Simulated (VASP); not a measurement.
BeTe (space group F-43m): the measured cell of entry 9008838 of the Crystallography Open Database is

```xyz
2
Lattice="0.0000 2.7700 2.7700 2.7700 0.0000 2.7700 2.7700 2.7700 0.0000" Properties=species:S:1:pos:R:3 pbc="T T T"
Be     0.0000     0.0000     0.0000
Te     1.3850     1.3850     1.3850
```

Computed with SCAN meta-GGA, VASP's PBE PAW potentials (set 64) (plane waves; VASP). Run with 400 eV cut-off, 9×9×9 Γ-centred mesh, tetrahedra with Blöchl corrections, potentials Be Te.

The calculation is for a static lattice at zero pressure; the measurement, whose temperature isn't given here, holds thermal and zero-point expansion. The entry's conditions were not checked, so it may have been measured under pressure.

Question: How far does the relaxed conventional cell lie from the measured one?

Answer: 
```csv
,measured,computed,difference
a (Å),5.540,5.641,+1.8 %
V (Å³/atom),21.25,22.44,+5.6 %
```

The structure comes from a measured BeTe entry (F-43m) of the Crystallography Open Database, whose conditions weren't checked. It was relaxed first, which changed the volume by +6 %. Symmetry was kept, so distortions that lower it aren't found.
